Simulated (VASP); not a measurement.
# LiF (I4/mmm) in VASP: further runs

The runs below take LiF through single point, with PBE.

All numbers are computed with VASP 6.6.1; they aren't measurements. Logs are shortened: lines on timing, memory, paths and dates and some standing lists are left out, and cuts for length are marked.

### 1 Starting point

The structure is tetragonal, space group I4/mmm (No. 139). Conventional cell: a = 3.005 Å, b = 3.005 Å, c = 3.935 Å, α = 90.00°, β = 90.00°, γ = 90.00°. F (site symmetry 4/mmm) has 6 Li at 1.97 to 2.12 Å as nearest neighbours. Li (site symmetry 4/mmm) has 6 F at 1.97 to 2.12 Å as nearest neighbours.

The cell was built by a generator and needn't be a form met in nature.

### 2 Single point, PBE

Input file INCAR:

```
SYSTEM = LiF
PREC = Accurate
ENCUT = 520
EDIFF = 1E-7
ISMEAR = 0
SIGMA = 0.01
LREAL = .False.
LASPH = .True.
NELM = 80
ALGO = Normal
ISIF = 2
LWAVE = .False.
LCHARG = .False.
GGA = PE
NBANDS = 18
```

Input file KPOINTS:

```
Automatic mesh
0
Gamma
  8 8 6
  0 0 0
```

Input file POSCAR:

```
LiF
1.0
    3.0050000000      0.0000000000      0.0000000000
    0.0000000000      3.0050000000      0.0000000000
    0.0000000000      0.0000000000      3.9346809231
F Li
2 2
Direct
    0.0000000000      0.0000000000      0.0000000000
    0.5000000000      0.5000000000      0.5000000000
    0.5000000000      0.5000000000      0.0000000000
    0.0000000000      0.0000000000      0.5000000000
```

Potentials or basis: VASP PAW PBE potentials, release 64 (F, Li_sv).

Run with:

```
cat potpaw_PBE.64/F/POTCAR potpaw_PBE.64/Li_sv/POTCAR > POTCAR
mpirun -np 1 vasp_std > vasp.out
```

OUTCAR:

```text
SYSTEM = LiF
   PREC = Accurate
   ENCUT = 520
   EDIFF = 1E-7
   ISMEAR = 0
   LREAL = .False.
   LASPH = .True.
   NELM = 80
   ISIF = 2
   GGA = PE

 ion  position               nearest neighbor table
   1  0.000  0.000  0.000-   4 1.97   4 1.97   3 2.12   3 2.12   3 2.12   3 2.12
   2  0.500  0.500  0.500-   3 1.97   3 1.97   4 2.12   4 2.12   4 2.12   4 2.12
   3  0.500  0.500  0.000-   2 1.97   2 1.97   1 2.12   1 2.12   1 2.12   1 2.12
   4  0.000  0.000  0.500-   1 1.97   1 1.97   2 2.12   2 2.12   2 2.12   2 2.12

  LATTYP: Found a simple tetragonal cell.
 ALAT       =     3.0050000000
 C/A-ratio  =     1.3093780110

  Lattice vectors:

 A1 = (   3.0050000000,   0.0000000000,   0.0000000000)
 A2 = (   0.0000000000,   3.0050000000,   0.0000000000)
 A3 = (   0.0000000000,   0.0000000000,   3.9346809231)

Analysis of symmetry for initial positions (statically):
=====================================================================
 Subroutine PRICEL returns following result:

  LATTYP: Found a body centered tetragonal cell.
 ALAT       =     3.0050000000
 C/A-ratio  =     1.3093780110

  Lattice vectors:

 A1 = (  -1.5025000000,  -1.5025000000,  -1.9673404616)
 A2 = (   1.5025000000,   1.5025000000,  -1.9673404616)
 A3 = (   1.5025000000,  -1.5025000000,   1.9673404616)

   2 primitive cells build up your supercell.

 Routine SETGRP: Setting up the symmetry group for a
 simple tetragonal supercell.

 Subroutine GETGRP returns: Found 16 space group operations
 (whereof 16 operations were pure point group operations)
 out of a pool of 16 trial point group operations.

The static configuration has the point symmetry D_4h.

Analysis of symmetry for dynamics (positions and initial velocities):
=====================================================================
 Subroutine PRICEL returns following result:

  LATTYP: Found a body centered tetragonal cell.
 ALAT       =     3.0050000000
 C/A-ratio  =     1.3093780110

  Lattice vectors:

 A1 = (  -1.5025000000,  -1.5025000000,  -1.9673404616)
 A2 = (   1.5025000000,   1.5025000000,  -1.9673404616)
 A3 = (   1.5025000000,  -1.5025000000,   1.9673404616)

   2 primitive cells build up your supercell.

 Routine SETGRP: Setting up the symmetry group for a
 simple tetragonal supercell.

 Subroutine GETGRP returns: Found 16 space group operations
 (whereof 16 operations were pure point group operations)
 out of a pool of 16 trial point group operations.

The dynamic configuration has the point symmetry D_4h.

 Subroutine INISYM returns: Found 16 space group operations
 (whereof 16 operations are pure point group operations),
 and found     2 'primitive' translations

----------------------------------------------------------------------------------------

                                     Primitive cell

  volume of cell :      17.7651

  direct lattice vectors                    reciprocal lattice vectors
    -1.502500000 -1.502500000 -1.967340462     0.000000000 -0.332778702 -0.254150214
     1.502500000  1.502500000 -1.967340462     0.332778702  0.000000000 -0.254150214
     1.502500000 -1.502500000  1.967340462     0.332778702 -0.332778702  0.000000000

  length of vectors
     2.895762592  2.895762592  2.895762592     0.418729025  0.418729025  0.470620154

  position of ions in fractional coordinates (direct lattice)
     0.000000000  0.000000000  0.000000000
     0.500000000  0.500000000  0.000000000

  ion indices of the primitive-cell ions
   primitive index   ion index
                 1           1
                 2           4

----------------------------------------------------------------------------------------

 KPOINTS: Automatic mesh

Automatic generation of k-mesh.
 Grid dimensions read from file:
 generate k-points for:    8    8    6

 Generating k-lattice:

  Cartesian coordinates                     Fractional coordinates (reciprocal lattice)
     0.041597338  0.000000000  0.000000000     0.125000000  0.000000000  0.000000000
     0.000000000  0.041597338  0.000000000     0.000000000  0.125000000  0.000000000
     0.000000000  0.000000000  0.042358369     0.000000000  0.000000000  0.166666667

  Length of vectors
     0.041597338  0.041597338  0.042358369

  Shift w.r.t. Gamma in fractional coordinates (k-lattice)
     0.000000000  0.000000000  0.000000000

 Subroutine IBZKPT returns following result:
 ===========================================

 Found     60 irreducible k-points:

 Following reciprocal coordinates:
            Coordinates               Weight
  0.000000  0.000000  0.000000      1.000000
  0.125000  0.000000  0.000000      4.000000
  0.250000  0.000000  0.000000      4.000000
  0.375000  0.000000  0.000000      4.000000
  0.500000  0.000000  0.000000      2.000000
  0.125000  0.125000  0.000000      4.000000
[... 16 lines left out ...]
  0.375000  0.125000  0.166667     16.000000
  0.500000  0.125000  0.166667      8.000000
 [... further k-points ...]
   k-points           NKPTS =     60   k-points in BZ     NKDIM =     60   number of bands    NBANDS=     18
   number of dos      NEDOS =    301   number of ions     NIONS =      4
   total plane-waves  NPLWV =  17280
   dimension x,y,z NGX =    24 NGY =   24 NGZ =   30
   dimension x,y,z NGXF=    48 NGYF=   48 NGZF=   60
   ions per type =               2   2
   NGX,Y,Z   is equivalent  to a cutoff of  13.28, 13.28, 12.68 a.u.
   NGXF,Y,Z  is equivalent  to a cutoff of  26.56, 26.56, 25.35 a.u.
 SYSTEM =  LiF
   PREC   = accura    normal or accurate (medium, high low for compatibility)
   ISTART =      0    job   : 0-new  1-cont  2-samecut
   ICHARG =      2    charge: 1-file 2-atom 10-const
   ISPIN  =      1    spin polarized calculation?
   LNONCOLLINEAR =      F non collinear calculations
   LSORBIT =      F    spin-orbit coupling
   LASPH  =      T    aspherical Exc in radial PAW
   ENCUT  =  520.0 eV  38.22 Ry    6.18 a.u.   5.59  5.59  7.32*2*pi/ulx,y,z
   NELM   =     80;   NELMIN=  2; NELMDL= -5     # of ELM steps
   EDIFF  = 0.1E-06   stopping-criterion for ELM
   LREAL  =      F    real-space projection
   EDIFFG = 0.1E-05   stopping-criterion for IOM
   NSW    =      0    number of steps for IOM
   IBRION =     -1    ionic relax: 0-MD 1-quasi-New 2-CG
   NFREE  =      0    steps in history (QN), initial steepest desc. (CG)
   ISIF   =      2    stress and relaxation
   ISYM   =      2    0-nonsym 1-usesym 2-fastsym
   POTIM  = 0.5000    time-step for ionic-motion
   TEBEG  =    0.0;   TEEND  =   0.0 temperature during run
   PSTRESS=    0.0 pullay stress
   NELECT =      20.0000    total number of electrons
   NUPDOWN=      -1.0000    fix difference up-down
   EMIN   =  10.00;   EMAX   =-10.00  energy-range for DOS
   EFERMI =   0.00;   METHOD = LEGACY
   ISMEAR =     0;   SIGMA  =   0.01  broadening in eV -4-tet -1-fermi 0-gaus
   EFERMI_NEDOS =   21; number of points for ismear=-14 and -15
   IALGO  =     38    algorithm
   IMIX   =      4    mixing-type and parameters
     AMIX     =   0.40;   BMIX     =  1.00
     AMIX_MAG =   1.60;   BMIX_MAG =  1.00
  volume/ion in A,a.u.               =       8.88        59.94
  Fermi-wavevector in a.u.,A,eV,Ry     =   1.351716  2.554372 24.859683  1.827135
  Thomas-Fermi vector in A             =   2.479114
   LORBIT       =      0    0 simple, 1 ext, 2 COOP (PROOUT), +10 PAW based schemes
   GGA     = PE    functional components
   LHFCALC =     F    Hartree Fock is set to
   AEXX    =    0.0000 exact exchange contribution
   IVDW    =     0    specifies the selected vdW correction
   LEPSILON=     F    determine dielectric tensor
   LRPA    =     F    only Hartree local field effects (RPA)
 non-spin polarized calculation
 Gauss-broadening in eV      SIGMA  =   0.01
  energy-cutoff  :      520.00
  volume of cell :       35.53
 maximum number of plane-waves:       967
 NGX is ok and might be reduce to    24
   NGX = 11   NGY = 11   NGZ = 15

 number of electron      19.9999998 magnetization

 Free energy of the ion-electron system (eV)
  ---------------------------------------------------
  ext. energy  EPLUGINS =         0.00000000
  ---------------------------------------------------
  free energy    TOTEN  =       -19.24083018 eV

  energy without entropy =      -19.24083018  energy(sigma->0) =      -19.24083018

 E-fermi :  -1.2595     XC(G=0):  -9.5720

 val. band max:       -1.4479262394   @ k =   0.0000   0.0000   0.0000
 cond. band min:       6.8608714760   @ k =   0.0000   0.0000   0.0000
 fundamental gap:      8.3087977154
 Fermi energy:        -1.2594743531

 k-point     1 :       0.0000    0.0000    0.0000
  band No.  band energies     occupation
      1     -42.6058      2.00000
      2     -42.5466      2.00000
      3     -21.2633      2.00000
      4     -20.6299      2.00000
      5      -4.1415      2.00000
      6      -2.5209      2.00000
[... 10 lines left out ...]
     17      20.8819      0.00000
     18      20.8819      0.00000

 k-point     2 :       0.1250    0.0000    0.0000
  band No.  band energies     occupation
      1     -42.6020      2.00000
      2     -42.5474      2.00000
      3     -21.2282      2.00000
      4     -20.6415      2.00000
      5      -4.0348      2.00000
      6      -2.6532      2.00000
[... 10 lines left out ...]
     17      19.6244      0.00000
     18      19.7006      0.00000

 k-point     3 :       0.2500    0.0000    0.0000
  band No.  band energies     occupation
      1     -42.5919      2.00000
      2     -42.5501      2.00000
      3     -21.1326      2.00000
      4     -20.6792      2.00000
      5      -3.7329      2.00000
      6      -2.9378      2.00000
[... 10 lines left out ...]
     17      18.4535      0.00000
     18      18.6133      0.00000

 k-point     4 :       0.3750    0.0000    0.0000
  band No.  band energies     occupation
      1     -42.5787      2.00000
      2     -42.5560      2.00000
      3     -21.0006      2.00000
      4     -20.7526      2.00000
      5      -3.2891      2.00000
      6      -3.1485      2.00000
[... 375 lines left out ...]
      4     -20.7168      2.00000
      5      -3.6092      2.00000
      6      -2.9359      2.00000
[... 10 lines left out ...]
     17      17.7368      0.00000
     18      19.0385      0.00000

 k-point    23 :       0.3750    0.1250    0.1667
  band No.  band energies     occupation
      1     -42.5747      2.00000
      2     -42.5566      2.00000
      3     -20.9644      2.00000
      4     -20.7651      2.00000
      5      -3.5410      2.00000
      6      -3.1353      2.00000
[... 10 lines left out ...]
     17      16.9602      0.00000
     18      18.0477      0.00000

 k-point    24 :       0.5000    0.1250    0.1667
  band No.  band energies     occupation
      1     -42.5642      2.00000
      2     -42.5642      2.00000
      3     -20.8506      2.00000
      4     -20.8506      2.00000
      5      -3.4570      2.00000
      6      -3.4570      2.00000
[... 10 lines left out ...]
     17      17.4097      0.00000
     18      17.4097      0.00000

 [... further k-points ...]
[... 5 lines left out ...]
  --------------------------------------------------------------------------------------
  -------------------------------------------------------------------------------------
  Total       -0.9618185     -0.9618185     -0.0706847      0.0000000      0.0000000      0.0000000
  in kB      -43.3715807    -43.3715807     -3.1874089      0.0000000      0.0000000      0.0000000
  external PRESSURE =     -29.9768568 kB  Pullay stress =       0.0000000 kB

 VOLUME and BASIS-vectors are now :
 -----------------------------------------------------------------------------
  energy-cutoff  :      520.00
  volume of cell :       35.53
      direct lattice vectors                 reciprocal lattice vectors
     3.005000000  0.000000000  0.000000000     0.332778702  0.000000000  0.000000000
     0.000000000  3.005000000  0.000000000     0.000000000  0.332778702  0.000000000
     0.000000000  0.000000000  3.934680923     0.000000000  0.000000000  0.254150214

 POSITION                                       TOTAL-FORCE (eV/Angst)
 -----------------------------------------------------------------------------------
      0.00000      0.00000      0.00000        -0.000000     -0.000000      0.000000
      1.50250      1.50250      1.96734         0.000000      0.000000     -0.000000
      1.50250      1.50250      0.00000         0.000000      0.000000      0.000000
      0.00000      0.00000      1.96734        -0.000000     -0.000000      0.000000
 -----------------------------------------------------------------------------------
    total drift:                                0.000000     -0.000000     -0.000000

  FREE ENERGIE OF THE ION-ELECTRON SYSTEM (eV)
  ---------------------------------------------------
  free  energy   TOTEN  =       -19.2408301843 eV

  energy  without entropy=      -19.2408301843  energy(sigma->0) =      -19.24083018
```

It took 38 s on 1 thread of Intel Xeon Platinum 8259CL at 2.50GHz (Skylake/Cascade Lake), shared host; peak memory 0.15 GiB.

Results:

```
Free energy            : -19.2408 eV
Band gap on the k mesh : 8.31 eV
```

Caveat: the cutoff is under 1.25 times the usual one of these potentials, so pressure, stress and relaxed cells hold a basis-set (Pulay) error.

### 3 Single point, PBE

This run uses another cell than the first one, of 8.90 Å³/atom, 1.002 times its volume.

Input file INCAR:

```
PREC     = Accurate       # precision mode
ENCUT    = 520            # plane-wave cutoff, eV
EDIFF    = 1E-6           # SCF threshold, eV
ISMEAR   = 0              # smearing method
SIGMA    = 0.01           # smearing width, eV
LREAL    = False          # projectors in reciprocal space
LASPH    = True           # aspherical terms in the spheres
NELM     = 80             # most SCF steps
ALGO     = Normal         # electronic algorithm
ISIF     = 2              # what is computed and relaxed
LWAVE    = False          # write WAVECAR
LCHARG   = False          # write CHGCAR
GGA      = PE             # functional
NBANDS   = 18             # bands
```

Input file KPOINTS:

```
regular mesh
0
Gamma
  8 8 6
```

POSCAR: that of step 2 with these lines changed.

```diff
@@ -4,3 +4,3 @@
     0.0000000000      3.0050000000      0.0000000000
-    0.0000000000      0.0000000000      3.9346809231
+    0.0000000000      0.0000000000      3.9442017715
 F Li
```

Potentials or basis: VASP PAW PBE potentials, release 64 (F, Li_sv).

Run with:

```
cat potpaw_PBE.64/F/POTCAR potpaw_PBE.64/Li_sv/POTCAR > POTCAR
mpirun -np 1 vasp_std > vasp.out
```

Wall time 30 s (1 thread of Intel Xeon Platinum 8259CL at 2.50GHz (Skylake/Cascade Lake), shared host); peak memory 0.15 GiB.

The run converged. Its results:

```yaml
Free_energy: -19.2409 eV
Band_gap_on_the_k_mesh: 8.29 eV
```

Levels at points of the mesh, in eV from the valence-band top:
| k point | band 6 | band 7 | band 8 | band 9 | band 10 | band 11 | band 12 | band 13 | band 14 | band 15 |
| --- | --- | --- | --- | --- | --- | --- | --- | --- | --- | --- |
| (0.00, 0.00, 0.00) | -1.06 | -1.06 | -0.20 | 0.00 | 0.00 | 8.29 | 14.89 | 15.39 | 16.60 | 18.56 |
| (0.50, 0.00, 0.00) | -1.66 | -1.33 | -1.33 | -0.34 | -0.34 | 11.25 | 11.25 | 15.94 | 15.94 | 18.20 |
| (0.50, 0.50, 0.00) | -2.73 | -1.09 | -1.09 | -0.66 | -0.66 | 13.57 | 13.57 | 16.33 | 16.33 | 16.39 |
| (0.00, 0.00, 0.50) | -1.32 | -0.54 | -0.54 | -0.54 | -0.54 | 10.81 | 10.81 | 17.78 | 17.78 | 18.95 |
| (0.50, 0.00, 0.50) | -2.32 | -0.32 | -0.32 | -0.20 | -0.20 | 10.29 | 10.29 | 15.68 | 15.68 | 17.56 |
| (0.50, 0.50, 0.50) | -1.76 | -1.76 | -1.76 | -0.86 | -0.86 | 13.99 | 13.99 | 13.99 | 13.99 | 17.10 |

Caveat: the cutoff is under 1.25 times the usual one of these potentials, so pressure, stress and relaxed cells hold a basis-set (Pulay) error.
